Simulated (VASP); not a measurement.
## RbBeBr3: structure and properties in VASP

Wanted: the relaxed cell of RbBeBr3 and its properties. The steps: rough relaxation of the start cell, relaxing cell and atoms (PBE + D3(BJ)), density, ELF and potential (PBE + D3(BJ)), band structure (PBE + D3(BJ)), density of states (PBE + D3(BJ)), core levels (PBE + D3(BJ)) and bands along the symmetry lines (TB-mBJ). The cell is invented: it takes the structure of a Materials Project entry for RbCaBr3 (space group 8 there), with some of its atoms replaced by other elements, volume scaled by an estimate. It may not be a known or stable phase. Left out of this account: 2 further runs (bands with HSE06: it ended just at its time limit, and its output was not read; orbitals: starting orbitals for a run that is left out).

Calculated with VASP 6.6.1; PBE with D3(BJ); plane waves and PAW (Rb_sv, Br, Be).

## Step 1: The starting structure

Before any relaxation, the start is as follows. It takes space group Cm (No. 8, monoclinic). Conventional cell: a = 7.820 Å, b = 7.823 Å, c = 5.528 Å, α = 90.00°, β = 90.09°, γ = 90.00°. Nearest to Rb lie 12 Br at 3.84 to 3.98 Å. Nearest to Br lie 2 Be at 2.75 to 2.78 Å and 4 Rb at 3.85 to 3.97 Å. Nearest to Br lie 2 Be at 2.76 to 2.77 Å and 4 Rb at 3.84 to 3.98 Å. Be has 6 Br at 2.75 to 2.78 Å nearest. It derives from RbCaBr3. it takes the structure of a Materials Project entry for RbCaBr3 (space group 8 there), with some of its atoms replaced by other elements, volume scaled by an estimate. Farther neighbours and most contacts between anions are not listed.

## Step 2: Rough relaxation of the start cell

The start is only an estimate, so a cheap relaxation brings it near a minimum before any careful run. PBE, the usual starting point, adds the gradient of the density. A dispersion term adds the long-range attraction that semilocal functionals lack. D3 with Becke-Johnson damping keeps a finite attraction at short range.

File INCAR:

```
SYSTEM = RbBeBr3
PREC = Normal
ENCUT = 400
EDIFF = 1E-05
NELM = 60
ISMEAR = -1
SIGMA = 0.05
LREAL = .FALSE.
ALGO = Fast
GGA = PE
IVDW = 12
NBANDS = 22
LORBIT = 11
LWAVE = .FALSE.
LCHARG = .FALSE.
KPAR = 2
IBRION = 2
NSW = 40
ISIF = 3
EDIFFG = -0.04
```

File POSCAR:

```
RbBeBr3
1.0
    3.9098900000     -3.9116690000      0.0000000000
    3.9098900000      3.9116690000      0.0000000000
   -0.0085030000      0.0000000000      5.5281230000
Rb Br Be
1 3 1
Direct
    0.9983640000      0.9983640000      0.9981020000
    0.4956050000      0.9984610000      0.4858190000
    0.5077010000      0.5077010000      0.9839570000
    0.9984610000      0.4956050000      0.4858190000
    0.4951480000      0.4951480000      0.4830130000
```

File KPOINTS:

```
Automatic mesh
0
Gamma
3 3 3
0 0 0
```

The projector-augmented-wave data sets are Rb_sv, Br and Be (PBE family, release 64).

On the command line:

```
mpirun -np 2 vasp_std
```

The program printed:

```text
[banner, memory and clock lines left out]
running    2 mpi-ranks, on    1 nodes
[...]
LDA part: xc-table for (Slater+PW92), standard interpolation
 POSCAR, INCAR and KPOINTS ok, starting setup
[...]
entering main loop
       N       E                     dE             d eps       ncg     rms          rms(c)
DAV:   1     0.169958865213E+03    0.16996E+03   -0.11124E+04   440   0.989E+02
DAV:   2    -0.629266579574E+00   -0.17059E+03   -0.16327E+03   594   0.189E+02
DAV:   3    -0.144043836591E+02   -0.13775E+02   -0.13713E+02   576   0.605E+01
DAV:   4    -0.147617620114E+02   -0.35738E+00   -0.35703E+00   664   0.949E+00
[...]
RMM:  11    -0.140163338138E+02   -0.16313E-03   -0.11911E-03   472   0.166E-01    0.359E-02
RMM:  12    -0.140163507079E+02   -0.16894E-04   -0.29265E-04   498   0.698E-02    0.890E-03
RMM:  13    -0.140163545135E+02   -0.38056E-05   -0.52719E-05   362   0.311E-02
   1 F= -.14997740E+02 E0= -.14997325E+02  d E =-.149977E+02
[... from here on, the cycles between the ionic steps are left out ...]
   2 F= -.15822590E+02 E0= -.15822581E+02  d E =-.824849E+00
   4 F= -.16024088E+02 E0= -.16024088E+02  d E =-.102635E+01
   7 F= -.16040313E+02 E0= -.16040313E+02  d E =-.162597E-01
  10 F= -.15941390E+02 E0= -.15941390E+02  d E =0.826638E-01
  13 F= -.16135901E+02 E0= -.16135901E+02  d E =-.488397E-03
  16 F= -.16144279E+02 E0= -.16144279E+02  d E =-.886669E-02
  19 F= -.16182069E+02 E0= -.16182069E+02  d E =-.331747E-01
  22 F= -.16478341E+02 E0= -.16478341E+02  d E =-.329447E+00
  25 F= -.16767449E+02 E0= -.16767449E+02  d E =-.141928E+00
  28 F= -.17007300E+02 E0= -.17007300E+02  d E =-.726617E-01
  31 F= -.17107566E+02 E0= -.17107566E+02  d E =-.319929E-01
  34 F= -.17146423E+02 E0= -.17146423E+02  d E =-.166773E-01
  37 F= -.17161880E+02 E0= -.17161880E+02  d E =-.880551E-02
  39 F= -.17169036E+02 E0= -.17169036E+02  d E =-.715621E-02
  40 F= -.17170336E+02 E0= -.17170336E+02  d E =-.129993E-02
[...]
trial-energy change:   -0.001300  1 .order   -0.001362   -0.001425   -0.001299
 step:   0.5065(harm=  1.4236)  dis= 0.01517  next Energy=   -17.177049 (dE=-0.801E-02)
```

The job ended after 3.4 min (2 MPI ranks of Intel Xeon Platinum 8488C (Sapphire Rapids), shared host; peak memory 0.35 GiB).

The logs omit lines about the potential files and the build; timing stands in the text.

OUTCAR, selected parts (step 2):

```text
 Edisp (eV)   -1.01580

 k-point     1 :       0.0000    0.0000    0.0000
  band No.  band energies     occupation
    ...
     12      -1.8133      2.00000
     13      -1.5085      2.00000
     14      -1.2985      2.00000
     15      -1.1583      2.00000
     16      -1.0668      2.00000
     17       3.4143      0.00000
     18       3.5556      0.00000
     19       5.2364      0.00000
     20       5.3186      0.00000
     21       5.6101      0.00000
    ...

 Edisp (eV)   -1.01520

  Total       0.17708     0.61966     0.19174     0.00000     0.00000    -0.25753
  in kB       1.77061     6.19605     1.91721     0.00000     0.00000    -2.57509
  external pressure =        3.29 kB  Pullay stress =        0.00 kB

 POSITION                                       TOTAL-FORCE (eV/Angst)
 -----------------------------------------------------------------------------------
      0.49175      0.00000      5.48710        -0.083847      0.000000      0.097940
      2.51040     -1.80415      3.21471        -0.051307     -0.118895      0.067938
      4.02905      0.00000      0.57124         0.067187      0.000000     -0.081118
      2.51040      1.80415      3.21471        -0.051307      0.118895      0.067938
      3.12799      0.00000      2.44912         0.119274      0.000000     -0.152698
 -----------------------------------------------------------------------------------
    total drift:                               -0.005432      0.000000      0.008341

  FREE ENERGIE OF THE ION-ELECTRON SYSTEM (eV)
  ---------------------------------------------------
  free  energy   TOTEN  =       -17.1703356919 eV

  energy  without entropy=      -17.1703356918  energy(sigma->0) =      -17.17033569

[... 19 further parts left out ...]
[key lines of the parts left out:]
E-fermi :   0.3303
```

The relaxation used up its NSW steps before forces and stress met EDIFFG.

The next step goes on from the cell that it reached.

## Step 3: Relaxing cell and atoms (PBE + D3(BJ))

Properties are meant for the cell that this level of theory prefers, so cell and atoms are relaxed first (ISIF = 3) until forces and stress are small; EDIFFG sets the threshold.

File INCAR:

```
SYSTEM = RbBeBr3
PREC = Accurate
ENCUT = 400
EDIFF = 1E-06
NELM = 100
ISMEAR = -1
SIGMA = 0.05
LREAL = .FALSE.
ALGO = Normal
GGA = PE
IVDW = 12
NBANDS = 22
LORBIT = 11
LWAVE = .FALSE.
LCHARG = .FALSE.
KPAR = 2
IBRION = 2
NSW = 60
ISIF = 3
EDIFFG = -0.01
```

File POSCAR:

```
RbBeBr3
1.0
    3.8929175230     -3.6078884101      0.3187850456
    3.8929175230      3.6078884101      0.3187850456
    0.4217128277      0.0000000000      5.7386948685
Rb Br Be
1 3 1
Direct
    0.0114395215      0.0114395215      0.9548875297
    0.5438864420      0.0438299031      0.5275334667
    0.5151932364      0.5151932364      0.0423034508
    0.0438299031      0.5438864420      0.5275334667
    0.3809298971      0.3809298971      0.3844520860
```

File KPOINTS:

```
Automatic mesh
0
Gamma
5 5 5
0 0 0
```

On the command line:

```
mpirun -np 2 vasp_std
```

The program printed:

```text
[... set-up lines as in an earlier step ...]
 entering main loop
       N       E                     dE             d eps       ncg     rms          rms(c)
DAV:   1     0.175340486129E+03    0.17534E+03   -0.11358E+04  1716   0.999E+02
DAV:   2    -0.222565630043E+01   -0.17757E+03   -0.17076E+03  2444   0.200E+02
DAV:   3    -0.162633030880E+02   -0.14038E+02   -0.13990E+02  2602   0.613E+01
DAV:   4    -0.164981028565E+02   -0.23480E+00   -0.23450E+00  2286   0.779E+00
DAV:   5    -0.165045493590E+02   -0.64465E-02   -0.64460E-02  2506   0.105E+00    0.616E+00
DAV:   6    -0.162026037724E+02    0.30195E+00   -0.41397E-01  2184   0.284E+00    0.323E+00
DAV:   7    -0.161460019986E+02    0.56602E-01   -0.34972E-01  2184   0.265E+00    0.981E-01
DAV:   8    -0.161534035063E+02   -0.74015E-02   -0.29166E-02  2438   0.896E-01    0.296E-01
DAV:   9    -0.161543537099E+02   -0.95020E-03   -0.14724E-03  2292   0.222E-01    0.863E-02
DAV:  10    -0.161547155331E+02   -0.36182E-03   -0.60149E-04  2148   0.144E-01    0.300E-02
DAV:  11    -0.161547455251E+02   -0.29992E-04   -0.58989E-05  2166   0.443E-02    0.271E-02
DAV:  12    -0.161547507399E+02   -0.52148E-05   -0.12560E-05  2168   0.203E-02    0.312E-03
DAV:  13    -0.161547511358E+02   -0.39589E-06   -0.70269E-07  1554   0.532E-03
   1 F= -.17169949E+02 E0= -.17169949E+02  d E =-.171699E+02
 curvature:   0.00 expect dE= 0.000E+00 dE for cont linesearch  0.000E+00
 trial: gam= 0.00000 g(F)=  0.515E-02 g(S)=  0.533E-02 ort = 0.000E+00 (trialstep = 0.100E+01)
 search vector abs. value=  0.105E-01
 bond charge predicted
       N       E                     dE             d eps       ncg     rms          rms(c)
DAV:   1    -0.161844883618E+02   -0.29738E-01   -0.72602E-01  1878   0.455E+00    0.812E-01
DAV:   2    -0.161717457465E+02    0.12743E-01   -0.38670E-02  2154   0.117E+00    0.324E-01
DAV:   3    -0.161683732638E+02    0.33725E-02   -0.90815E-03  2154   0.463E-01    0.135E-01
DAV:   4    -0.161680719433E+02    0.30132E-03   -0.78393E-04  2442   0.135E-01    0.571E-02
DAV:   5    -0.161680312351E+02    0.40708E-04   -0.12568E-04  2906   0.584E-02    0.278E-02
DAV:   6    -0.161680289530E+02    0.22820E-05   -0.16514E-05  2246   0.244E-02    0.669E-03
DAV:   7    -0.161680294443E+02   -0.49125E-06   -0.82938E-07  1560   0.577E-03
   2 F= -.17173969E+02 E0= -.17173969E+02  d E =-.401995E-02
[... from here on, the cycles between the ionic steps are left out ...]
   3 F= -.17174168E+02 E0= -.17174168E+02  d E =-.421887E-02
   4 F= -.17175526E+02 E0= -.17175526E+02  d E =-.135841E-02
   5 F= -.17178719E+02 E0= -.17178719E+02  d E =-.455133E-02
   6 F= -.17181148E+02 E0= -.17181148E+02  d E =-.698032E-02
   7 F= -.17182403E+02 E0= -.17182403E+02  d E =-.125501E-02
   8 F= -.17184355E+02 E0= -.17184355E+02  d E =-.320680E-02
   9 F= -.17186378E+02 E0= -.17186378E+02  d E =-.202356E-02
  10 F= -.17190377E+02 E0= -.17190377E+02  d E =-.602235E-02
  11 F= -.17188416E+02 E0= -.17188416E+02  d E =-.406083E-02
  12 F= -.17191232E+02 E0= -.17191232E+02  d E =-.687688E-02
  13 F= -.17192107E+02 E0= -.17192107E+02  d E =-.875709E-03
  14 F= -.17192112E+02 E0= -.17192112E+02  d E =-.880013E-03
  15 F= -.17192636E+02 E0= -.17192636E+02  d E =-.524273E-03
  16 F= -.17193442E+02 E0= -.17193442E+02  d E =-.132984E-02
  17 F= -.17193833E+02 E0= -.17193833E+02  d E =-.391000E-03
  18 F= -.17193899E+02 E0= -.17193899E+02  d E =-.457325E-03
  19 F= -.17193980E+02 E0= -.17193980E+02  d E =-.810516E-04
  20 F= -.17194160E+02 E0= -.17194160E+02  d E =-.261001E-03
  21 F= -.17194264E+02 E0= -.17194264E+02  d E =-.365383E-03
  22 F= -.17194368E+02 E0= -.17194368E+02  d E =-.104275E-03
  23 F= -.17194369E+02 E0= -.17194369E+02  d E =-.104992E-03
  24 F= -.17194534E+02 E0= -.17194534E+02  d E =-.165209E-03
  25 F= -.17194585E+02 E0= -.17194585E+02  d E =-.215965E-03
  26 F= -.17194690E+02 E0= -.17194690E+02  d E =-.104907E-03
  27 F= -.17194710E+02 E0= -.17194710E+02  d E =-.125311E-03
  28 F= -.17194765E+02 E0= -.17194765E+02  d E =-.545280E-04
  29 F= -.17194845E+02 E0= -.17194845E+02  d E =-.134038E-03
  30 F= -.17194846E+02 E0= -.17194846E+02  d E =-.135118E-03
 curvature:  -9.48 expect dE=-0.147E-03 dE for cont linesearch -0.121E-06
 ZBRENT: increasing intervall
 opt :   2.4243  next Energy=   -17.194846 (dE=-0.135E-03)
 bond charge predicted
       N       E                     dE             d eps       ncg     rms          rms(c)
DAV:   1    -0.161747266768E+02    0.16417E-03   -0.29774E-03  1740   0.286E-01    0.254E-02
DAV:   2    -0.161747212759E+02    0.54010E-05   -0.10320E-04  2106   0.591E-02    0.134E-02
DAV:   3    -0.161747161827E+02    0.50932E-05   -0.62346E-06  2166   0.144E-02    0.631E-03
DAV:   4    -0.161747153330E+02    0.84968E-06   -0.23137E-06  1728   0.921E-03
  31 F= -.17194845E+02 E0= -.17194845E+02  d E =-.135001E-03
 curvature: -26.53 expect dE=-0.355E-03 dE for cont linesearch -0.976E-06
 trial: gam=-0.04845 g(F)=  0.777E-05 g(S)=  0.563E-05 ort =-0.596E-05 (trialstep = 0.907E+00)
 search vector abs. value=  0.162E-04
 reached required accuracy - stopping structural energy minimisation
```

Run time: 12 min. Hardware: 2 MPI ranks; peak memory 0.57 GiB.

OUTCAR, selected parts (step 3):

```text
  LATTYP: Found a base centered monoclinic cell.
 ALAT       =     7.8118962477
 B/A-ratio  =     0.9236908161
 C/A-ratio  =     0.7365905517
 COS(beta)  =    -0.1544395277

The static configuration has the point symmetry C_1h.

 Found     39 irreducible k-points:

   k-points           NKPTS =     39   k-points in BZ     NKDIM =     39   number of bands    NBANDS=     22

   dimension x,y,z NGX =    36 NGY =   36 NGZ =   40
   dimension x,y,z NGXF=    72 NGYF=   72 NGZF=   80

   ENCUT  =  400.0 eV  29.40 Ry    5.42 a.u.   8.67  8.67  9.38*2*pi/ulx,y,z

   NELECT =      32.0000    total number of electrons

 Edisp (eV)   -1.01995

 E-fermi :   0.3330

 k-point     1 :       0.0000    0.0000    0.0000
  band No.  band energies     occupation
    ...
     12      -1.8256      2.00000
     13      -1.4924      2.00000
     14      -1.2057      2.00000
     15      -1.1984      2.00000
     16      -1.0655      2.00000
     17       3.3773      0.00000
     18       3.5389      0.00000
     19       5.2978      0.00000
     20       5.2999      0.00000
     21       5.4651      0.00000
    ...

 k-point     2 :       0.2000    0.0000   -0.0000
  band No.  band energies     occupation
    ...
     12      -1.8674      2.00000
     13      -1.6060      2.00000
     14      -1.3533      2.00000
     15      -1.3240      2.00000
     16      -1.1544      2.00000
     17       3.6722      0.00000
     18       4.0577      0.00000
     19       5.4726      0.00000
     20       5.6862      0.00000
     21       5.7261      0.00000
    ...

 Edisp (eV)   -1.02013

  Total       0.01360    -0.01853     0.00707     0.00000     0.00000    -0.00150
  in kB       0.13641    -0.18586     0.07089     0.00000     0.00000    -0.01508
  external pressure =        0.01 kB  Pullay stress =        0.00 kB

  energy-cutoff  :      400.00
  volume of cell :      159.77
      direct lattice vectors                 reciprocal lattice vectors
     4.022812601 -3.667189462  0.257117501     0.124827838 -0.136344196 -0.008396941
     4.022812601  3.667189462  0.257117501     0.124827838  0.136344196 -0.008396941
     0.365834101  0.000000000  5.438442327    -0.011803167  0.000000000  0.184670157

 POSITION                                       TOTAL-FORCE (eV/Angst)
 -----------------------------------------------------------------------------------
      8.35436      0.00000      5.85820         0.004585     -0.000000     -0.002457
      2.52242     -1.79129      2.98855        -0.001824     -0.000869      0.004762
      4.31313      0.00000      0.45732        -0.003539     -0.000000      0.000727
      2.52242      1.79129      2.98855        -0.001824      0.000869      0.004762
      3.25518      0.00000      2.24245         0.002603     -0.000000     -0.007794
 -----------------------------------------------------------------------------------
    total drift:                               -0.000455      0.000000      0.000396

  FREE ENERGIE OF THE ION-ELECTRON SYSTEM (eV)
  ---------------------------------------------------
  free  energy   TOTEN  =       -17.1948454866 eV

  energy  without entropy=      -17.1948454865  energy(sigma->0) =      -17.19484549

 reached required accuracy - stopping structural energy minimisation

 total charge
# of ion       s       p       d       tot
------------------------------------------
    1        1.935   5.356   0.014   7.304
    2        1.607   3.305   0.013   4.925
    3        1.607   3.305   0.013   4.925
    4        1.607   3.305   0.013   4.925
    5        0.399   0.601   0.000   1.000
--------------------------------------------------
tot          7.153  15.873   0.054  23.079

[... 1 part as in an earlier step ...]

[... 7 further parts left out ...]
```

The gap is read on the k-mesh alone, so it is an upper bound where the band edges lie off the mesh. The run keeps the 2 symmetry operations of its start, so it cannot find a distortion of lower symmetry.

Relaxation path (22 of 31):

| step | energy less that of the first step (eV) | largest force (eV/Å) | pressure (GPa) | volume (Å³) |
| --- | --- | --- | --- | --- |
| 1 | 0.0000 | 0.1920 | 0.32 | 160.23 |
| 2 | -0.0040 | 0.1043 | -0.15 | 161.74 |
| 4 | -0.0056 | 0.1023 | -0.05 | 161.38 |
| 5 | -0.0088 | 0.0884 | -0.03 | 161.13 |
| 7 | -0.0125 | 0.1102 | 0.01 | 160.62 |
| 8 | -0.0144 | 0.0660 | -0.07 | 160.63 |
| 10 | -0.0204 | 0.0564 | 0.01 | 159.82 |
| 11 | -0.0185 | 0.2080 | 0.17 | 158.54 |
| 12 | -0.0213 | 0.1076 | 0.07 | 159.37 |
| 14 | -0.0222 | 0.0467 | -0.01 | 159.45 |
| 15 | -0.0227 | 0.0478 | 0.01 | 159.40 |
| 17 | -0.0239 | 0.0279 | 0.02 | 159.48 |
| 18 | -0.0239 | 0.0253 | -0.01 | 159.62 |
| 20 | -0.0242 | 0.0246 | 0.00 | 159.76 |
| 21 | -0.0243 | 0.0308 | 0.01 | 159.96 |
| 22 | -0.0244 | 0.0227 | -0.03 | 160.15 |
| 24 | -0.0246 | 0.0155 | -0.01 | 160.12 |
| 25 | -0.0246 | 0.0155 | 0.00 | 160.08 |
| 27 | -0.0248 | 0.0336 | -0.02 | 160.04 |
| 28 | -0.0248 | 0.0279 | -0.01 | 159.98 |
| 30 | -0.0249 | 0.0102 | 0.00 | 159.79 |
| 31 | -0.0249 | 0.0082 | 0.00 | 159.77 |

| cell as run | before | after | change |
| --- | --- | --- | --- |
| a (Å) | 5.317 | 5.450 | +2.5 % |
| b (Å) | 5.317 | 5.450 | +2.5 % |
| c (Å) | 5.754 | 5.451 | -5.3 % |
| α (°) | 83.49 | 84.46 | +1.2 % |
| β (°) | 83.49 | 84.46 | +1.2 % |
| γ (°) | 85.46 | 84.59 | -1.0 % |
| volume (Å³/atom) | 32.05 | 31.95 | -0.3 % |

The atoms that moved most (Å, as changes of fractional coordinates times the final cell):

| atom | dx | dy | dz | length |
| --- | --- | --- | --- | --- |
| Rb1 | -0.133 | 0.000 | 0.145 | 0.197 |
| Br3 | 0.153 | 0.000 | -0.038 | 0.157 |
| Be5 | 0.050 | 0.000 | -0.044 | 0.067 |
| Br2 | -0.035 | 0.043 | -0.032 | 0.063 |
| Br4 | -0.035 | -0.043 | -0.032 | 0.063 |

Final coordinates:

```xyz
5
Lattice="4.0228 -3.6672 0.2571 4.0228 3.6672 0.2571 0.3658 0.0000 5.4384" Properties=species:S:1:pos:R:3 pbc="T T T"
Rb    0.3087    0.0000    5.3440
Br    2.5224   -1.7913    2.9885
Br    4.3131    0.0000    0.4573
Br    2.5224    1.7913    2.9885
Be    3.2552    0.0000    2.2425
```

Numbers from this step:

| Property | Result |
| --- | --- |
| electrons | 32 |
| bands | 22 |
| irreducible k-points | 39 |
| symmetry operations | 2 |
| free energy (TOTEN) | -17.19 eV |
| Fermi energy | 0.333 eV |
| pressure | 7.15e-4 GPa |
| metallic | no |
| valence top at k | 0.4, 0.4, 0.4 |
| conduction bottom at k | 0, 0, 0 |
| least direct gap at k | 0, 0, 0 |
| SCF cycles over all ionic steps | 190 |
| gap on the k-mesh | 4.105 eV |
| least direct gap on the k-mesh | 4.443 eV |

It ends with a largest force of 0.008 eV/Å and a pressure of 0.00 GPa.

(Part 1 of 3 ends here.)

[Lines on the potential files, build, host, timing and source positions are cut from VASP's logs without a mark.]

[Logs are printed without paths, hosts, clocks, repeated set-up lines and the standing remarks that a program may print on its own settings, such as how far it seeks lower states.]

[Hosts, paths, dates, database ids (printed as entryN), source tags and the programs' standing remarks are cut or masked in the printed files.]

[A measured line is paired with the nearest computed mode of its activity, which favours agreement.]

[In band tables of VASP the shares of atoms and orbitals are scaled to a sum of 1 inside the atoms' spheres.]
